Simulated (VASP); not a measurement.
# CaSi2Sb2 (P-3m1) in VASP: relaxation of cell and atoms with PBE

Aim: the relaxation of cell and atoms of CaSi2Sb2 with PBE.

Program: VASP 6.6.1. These are calculated values, not measurements. Logs are shortened: lines on timing, memory, paths and dates and some standing lists are left out, and cuts for length are marked.

**1. The cell of the first run**

The structure is trigonal, space group P-3m1 (No. 164). The conventional cell has a = 4.095 Å, b = 4.095 Å, c = 7.268 Å, α = 90.00°, β = 90.00°, γ = 120.00°. Ca (site symmetry -3m) has 6 Si at 3.17 Å and 6 Sb at 3.60 Å as nearest neighbours. Si (site symmetry 3m) is surrounded by 4 Sb at 2.43 to 2.44 Å. Sb (site symmetry 3m) is surrounded by 4 Si at 2.43 to 2.44 Å.

The cell was built by a generator and needn't be a form met in nature.

**2. Relaxation of cell and atoms, PBE (species swapped into the Y2SeO2 type (P-3m1, No. 164))**

INCAR reads:

```
PREC = Accurate
ENCUT = 600
EDIFF = 1E-7
ISMEAR = 0
SIGMA = 0.1
LREAL = False
LASPH = True
NELM = 100
ALGO = Normal
ISIF = 3
LWAVE = False
LCHARG = False
GGA = PE
IBRION = 2
NSW = 90
EDIFFG = -0.04
```

KPOINTS reads:

```
Automatic mesh
0
Gamma
  6 6 4
```

POSCAR reads:

```
CaSi2Sb2
1.0
    4.0946194500      0.0000000000      0.0000000000
   -2.0473097300      3.5460444600      0.0000000000
    0.0000000000      0.0000000000      7.2681436600
Ca Si Sb
1 2 2
Direct
    0.0000000000      0.0000000000      0.0000000000
    0.3333333300      0.6666666700      0.2910055800
    0.6666666700      0.3333333300      0.7089944200
    0.3333333300      0.6666666700      0.6256503500
    0.6666666700      0.3333333300      0.3743496500
```

Potentials or basis: VASP PAW PBE potentials, release 64 (Ca_sv, Si, Sb).

Command:

```console
$ cat potpaw_PBE.64/Ca_sv/POTCAR potpaw_PBE.64/Si/POTCAR potpaw_PBE.64/Sb/POTCAR > POTCAR
$ mpirun -np 1 vasp_std > vasp.out
```

OUTCAR:

```text
PREC = Accurate
   ENCUT = 600
   EDIFF = 1E-7
   ISMEAR = 0
   LREAL = False
   LASPH = True
   NELM = 100
   ISIF = 3
   GGA = PE
   IBRION = 2
   NSW = 90
   EDIFFG = -0.04

 ion  position               nearest neighbor table
   1  0.000  0.000  0.000-
   2  0.333  0.667  0.291-   4 2.43   5 2.44   5 2.44   5 2.44
   3  0.667  0.333  0.709-   5 2.43   4 2.44   4 2.44   4 2.44
   4  0.333  0.667  0.626-   2 2.43   3 2.44   3 2.44   3 2.44   5 2.99   5 2.99   5 2.99
   5  0.667  0.333  0.374-   3 2.43   2 2.44   2 2.44   2 2.44   4 2.99   4 2.99   4 2.99

  LATTYP: Found a hexagonal cell.
 ALAT       =     4.0946194500
 C/A-ratio  =     1.7750474125

  Lattice vectors:

 A1 = (   4.0946194500,   0.0000000000,   0.0000000000)
 A2 = (  -2.0473097300,   3.5460444600,   0.0000000000)
 A3 = (   0.0000000000,   0.0000000000,   7.2681436600)

Analysis of symmetry for initial positions (statically):
=====================================================================
 Subroutine PRICEL returns:
 Original cell was already a primitive cell.

 Routine SETGRP: Setting up the symmetry group for a
 hexagonal supercell.

 Subroutine GETGRP returns: Found 12 space group operations
 (whereof 12 operations were pure point group operations)
 out of a pool of 24 trial point group operations.

The static configuration has the point symmetry D_3d.

Analysis of symmetry for dynamics (positions and initial velocities):
=====================================================================
 Subroutine PRICEL returns:
 Original cell was already a primitive cell.

 Routine SETGRP: Setting up the symmetry group for a
 hexagonal supercell.

 Subroutine GETGRP returns: Found 12 space group operations
 (whereof 12 operations were pure point group operations)
 out of a pool of 24 trial point group operations.

The dynamic configuration has the point symmetry D_3d.

 Subroutine INISYM returns: Found 12 space group operations
 (whereof 12 operations are pure point group operations),
 and found     1 'primitive' translations

----------------------------------------------------------------------------------------

                                     Primitive cell

  volume of cell :     105.5313

  direct lattice vectors                    reciprocal lattice vectors
     4.094619450  0.000000000  0.000000000     0.244222940  0.141002181  0.000000000
    -2.047309730  3.546044460  0.000000000     0.000000000  0.282004360  0.000000000
     0.000000000  0.000000000  7.268143660     0.000000000  0.000000000  0.137586714

  length of vectors
     4.094619450  4.094619450  7.268143660     0.282004360  0.282004360  0.137586714

  position of ions in fractional coordinates (direct lattice)
     0.000000000  0.000000000  0.000000000
     0.333333330  0.666666670  0.291005580
     0.666666670  0.333333330  0.708994420
     0.333333330  0.666666670  0.625650350
     0.666666670  0.333333330  0.374349650

  ion indices of the primitive-cell ions
   primitive index   ion index
                 1           1
                 2           2
                 3           3
                 4           4
                 5           5

----------------------------------------------------------------------------------------

 KPOINTS: Automatic mesh

Automatic generation of k-mesh.
 Grid dimensions read from file:
 generate k-points for:    6    6    4

 Generating k-lattice:

  Cartesian coordinates                     Fractional coordinates (reciprocal lattice)
     0.040703823  0.023500363  0.000000000     0.166666667  0.000000000  0.000000000
     0.000000000  0.047000727  0.000000000     0.000000000  0.166666667  0.000000000
     0.000000000  0.000000000  0.034396678     0.000000000  0.000000000  0.250000000

  Length of vectors
     0.047000727  0.047000727  0.034396678

  Shift w.r.t. Gamma in fractional coordinates (k-lattice)
     0.000000000  0.000000000  0.000000000

 Subroutine IBZKPT returns following result:
 ===========================================

 Found     24 irreducible k-points:

 Following reciprocal coordinates:
            Coordinates               Weight
  0.000000  0.000000  0.000000      1.000000
  0.166667  0.000000  0.000000      6.000000
  0.333333 -0.000000  0.000000      6.000000
  0.500000  0.000000  0.000000      3.000000
  0.166667  0.166667  0.000000      6.000000
  0.333333  0.166667  0.000000     12.000000
[... 16 lines left out ...]
  0.333333  0.166667  0.500000     12.000000
  0.333333  0.333333  0.500000      2.000000
   k-points           NKPTS =     24   k-points in BZ     NKDIM =     24   number of bands    NBANDS=     18
   number of dos      NEDOS =    301   number of ions     NIONS =      5
   total plane-waves  NPLWV =  77760
   dimension x,y,z NGX =    36 NGY =   36 NGZ =   60
   dimension x,y,z NGXF=    72 NGYF=   72 NGZF=  120
   ions per type =               1   2   2
   NGX,Y,Z   is equivalent  to a cutoff of  14.62, 14.62, 13.72 a.u.
   NGXF,Y,Z  is equivalent  to a cutoff of  29.23, 29.23, 27.45 a.u.
 SYSTEM =  unknown system
   PREC   = accura    normal or accurate (medium, high low for compatibility)
   ISTART =      0    job   : 0-new  1-cont  2-samecut
   ICHARG =      2    charge: 1-file 2-atom 10-const
   ISPIN  =      1    spin polarized calculation?
   LNONCOLLINEAR =      F non collinear calculations
   LSORBIT =      F    spin-orbit coupling
   LASPH  =      T    aspherical Exc in radial PAW
   ENCUT  =  600.0 eV  44.10 Ry    6.64 a.u.   8.18  8.18 14.52*2*pi/ulx,y,z
   NELM   =    100;   NELMIN=  2; NELMDL= -5     # of ELM steps
   EDIFF  = 0.1E-06   stopping-criterion for ELM
   LREAL  =      F    real-space projection
   EDIFFG = -.4E-01   stopping-criterion for IOM
   NSW    =     90    number of steps for IOM
   IBRION =      2    ionic relax: 0-MD 1-quasi-New 2-CG
   NFREE  =      1    steps in history (QN), initial steepest desc. (CG)
   ISIF   =      3    stress and relaxation
   ISYM   =      2    0-nonsym 1-usesym 2-fastsym
   POTIM  = 0.5000    time-step for ionic-motion
   TEBEG  =    0.0;   TEEND  =   0.0 temperature during run
   PSTRESS=    0.0 pullay stress
   NELECT =      28.0000    total number of electrons
   NUPDOWN=      -1.0000    fix difference up-down
   EMIN   =  10.00;   EMAX   =-10.00  energy-range for DOS
   EFERMI =   0.00;   METHOD = LEGACY
   ISMEAR =     0;   SIGMA  =   0.10  broadening in eV -4-tet -1-fermi 0-gaus
   EFERMI_NEDOS =   21; number of points for ismear=-14 and -15
   IALGO  =     38    algorithm
   IMIX   =      4    mixing-type and parameters
     AMIX     =   0.40;   BMIX     =  1.00
     AMIX_MAG =   1.60;   BMIX_MAG =  1.00
  volume/ion in A,a.u.               =      21.11       142.43
  Fermi-wavevector in a.u.,A,eV,Ry     =   1.051963  1.987922 15.056561  1.106626
  Thomas-Fermi vector in A             =   2.187027
   LORBIT       =      0    0 simple, 1 ext, 2 COOP (PROOUT), +10 PAW based schemes
   GGA     = PE    functional components
   LHFCALC =     F    Hartree Fock is set to
   AEXX    =    0.0000 exact exchange contribution
   IVDW    =     0    specifies the selected vdW correction
   LEPSILON=     F    determine dielectric tensor
   LRPA    =     F    only Hartree local field effects (RPA)
 conjugate gradient relaxation of ions
 non-spin polarized calculation
 Gauss-broadening in eV      SIGMA  =   0.10
  energy-cutoff  :      600.00
  volume of cell :      105.53
 maximum number of plane-waves:      3538
 NGX is ok and might be reduce to    36
   NGX = 17   NGY = 17   NGZ = 29

--------------------------------------- Ionic step        1  -------------------------------------------

 number of electron      28.0000001 magnetization

 Free energy of the ion-electron system (eV)
  ---------------------------------------------------
  ext. energy  EPLUGINS =         0.00000000
  ---------------------------------------------------
  free energy    TOTEN  =       -16.79314549 eV

  energy without entropy =      -16.76972551  energy(sigma->0) =      -16.78143550

 E-fermi :   8.7601     XC(G=0): -10.1840

 val. band max:        8.7517034242   @ k =   0.3333  -0.0000   0.0000
 cond. band min:       8.7763614195   @ k =   0.1667   0.1667   0.5000
 fundamental gap:      0.0246579953
 Fermi energy:         8.7601262321

 k-point     1 :       0.0000    0.0000    0.0000
  band No.  band energies     occupation
      1     -32.9011      2.00000
      2     -13.9941      2.00000
      3     -13.8787      2.00000
      4     -13.8787      2.00000
      5      -6.7692      2.00000
      6      -3.0711      2.00000
[... 10 lines left out ...]
     17       9.0491      0.00004
     18       9.5008      0.00000
[... 517 lines left out ...]
  energy  without entropy=      -16.7697255119  energy(sigma->0) =      -16.78143550

--------------------------------------- Ionic step        2  -------------------------------------------

 number of electron      27.9999997 magnetization

 E-fermi :   3.7222     XC(G=0):  -8.1663

 val. band max:        3.6696151744   @ k =  -0.1667   0.5000   0.2500
 cond. band min:       3.7246035624   @ k =   0.1667   0.1667   0.0000
 fundamental gap:      0.0549883881
 Fermi energy:         3.7222478354

 k-point     1 :       0.0000    0.0000    0.0000
  band No.  band energies     occupation
      1     -39.1454      2.00000
      2     -20.1077      2.00000
      3     -20.0839      2.00000
      4     -20.0839      2.00000
      5      -7.1509      2.00000
      6      -5.8771      2.00000
[... 10 lines left out ...]
     17       4.4744      0.00000
     18       4.4744      0.00000
[... 552 lines left out ...]
  FREE ENERGIE OF THE ION-ELECTRON SYSTEM (eV)
  ---------------------------------------------------
  free  energy   TOTEN  =       -20.1885716425 eV

  energy  without entropy=      -20.1798681526  energy(sigma->0) =      -20.18421990

[... ionic steps 4 to 25 ...]

--------------------------------------- Ionic step       26  -------------------------------------------

 number of electron      28.0000000 magnetization

------------------------ aborting loop because EDIFF is reached ----------------------------------------

  FORCE on cell =-STRESS in cart. coord.  units (eV):
  Direction    XX          YY          ZZ          XY          YZ          ZX
  --------------------------------------------------------------------------------------
  -------------------------------------------------------------------------------------
  Total       -0.2202786     -0.2202786      0.3950059      0.0000000     -0.0000000      0.0000000
  in kB       -2.7573554     -2.7573554      4.9445180      0.0000000     -0.0000000      0.0000000
  external PRESSURE =      -0.1900643 kB  Pullay stress =       0.0000000 kB
[... 63 lines left out ...]
  energy  without entropy=      -20.9460681181  energy(sigma->0) =      -20.95364792

--------------------------------------- Ionic step       28  -------------------------------------------

 number of electron      28.0000000 magnetization

 Free energy of the ion-electron system (eV)
  ---------------------------------------------------
  ext. energy  EPLUGINS =         0.00000000
  ---------------------------------------------------
  free energy    TOTEN  =       -20.96129410 eV

  energy without entropy =      -20.94577891  energy(sigma->0) =      -20.95353651

 E-fermi :   6.2485     XC(G=0):  -9.4613

 val. band max:        6.2200337689   @ k =   0.3333   0.3333   0.5000
 cond. band min:       6.2752338488   @ k =   0.1667   0.0000   0.2500
 fundamental gap:      0.0552000799
 Fermi energy:         6.2485036400

 k-point     1 :       0.0000    0.0000    0.0000
  band No.  band energies     occupation
      1     -35.1534      2.00000
      2     -16.2062      2.00000
      3     -16.1897      2.00000
      4     -16.1897      2.00000
      5      -5.6456      2.00000
      6      -3.0191      2.00000
[... 10 lines left out ...]
     17       6.7939      0.00000
     18       6.7939      0.00000
[... 513 lines left out ...]
  FREE ENERGIE OF THE ION-ELECTRON SYSTEM (eV)
  ---------------------------------------------------
  free  energy   TOTEN  =       -20.9612940988 eV

  energy  without entropy=      -20.9457789120  energy(sigma->0) =      -20.95353651

 reached required accuracy - stopping structural energy minimisation
```

Wall time 20 min (1 thread of Intel Xeon Platinum 8488C (Sapphire Rapids), shared host); peak memory 0.32 GiB.

What came out:

- Free energy: -20.9613 eV
- Relaxed volume: 25.62 Å³/atom
- Relaxed cell: a = 4.960 Å, b = 4.960 Å, c = 6.012 Å, α = 90.00°, β = 90.00°, γ = 120.00°
- Space group after relaxing (to 0.05 Å): P-3m1 (No. 164)
- Energy gained by relaxing: 833.6 meV/atom
- Ionic steps: 28
- Pressure after relaxing: -0.1 GPa
- Largest force after relaxing: 0.032 eV/Å
- Band gap on the k mesh: none (metal or under the smearing width)

Forces on the atoms (eV/Å):
```
Ca   0.000  0.000  0.000
Si   0.000  0.000 -0.032
Si   0.000  0.000  0.032
Sb   0.000  0.000  0.018
Sb   0.000  0.000 -0.018
```

Step by step:
```
step  energy change (eV)  largest force (eV/Å)  pressure (GPa)  volume (Å³)
   1              0.0000                3.8338           29.94       105.53
   2             -2.5470                0.2465           -6.63       177.86
   3             -3.3954                0.5809           -0.75       144.63
   4             -3.3952                0.5583           -1.02       145.50
   5             -3.4733                0.4934           -0.79       143.16
   6             -3.6472                0.2943            0.05       136.14
   7             -3.7650                0.1517            3.45       122.07
   8             -3.8074                0.2401            3.13       122.27
   9             -3.9273                0.3713            2.45       122.74
  10             -4.0778                0.4175            1.56       123.03
  11             -4.0995                0.3801            0.79       124.82
  12             -4.1140                0.3328           -0.41       127.96
  13             -4.1252                0.2660           -0.35       127.91
  14             -4.1367                0.1544           -0.15       127.77
  15             -4.1426                0.1315            0.05       127.34
  16             -4.1462                0.0983            0.38       126.70
  17             -4.1490                0.0731            0.01       127.69
  18             -4.1493                0.0618           -0.17       128.19
  19             -4.1513                0.0781           -0.17       128.20
  20             -4.1548                0.1445           -0.13       128.22
  21             -4.1537                0.1435            0.08       128.23
  22             -4.1559                0.1730           -0.07       128.23
  23             -4.1571                0.1694           -0.06       128.20
  24             -4.1602                0.1497           -0.03       128.12
  25             -4.1635                0.0837            0.03       127.96
  26             -4.1657                0.0709           -0.02       127.99
  27             -4.1681                0.0246           -0.13       128.10
  28             -4.1681                0.0323           -0.12       128.08
```

Final structure:
```xyz
5
Lattice="4.9599 0.0000 0.0000 -2.4799 4.2954 0.0000 0.0000 0.0000 6.0120" Properties=species:S:1:pos:R:3 pbc="T T T"
Ca    0.0000    0.0000    0.0000
Si    0.0000    2.8636    1.5421
Si    2.4799    1.4318    4.4698
Sb    0.0000    2.8636    4.3490
Sb    2.4799    1.4318    1.6629
```

Caveat: the volume moved by over 15 % at a fixed basis, so the end points are rough. The run has no spin-orbit coupling, so splittings on Sb are missing.
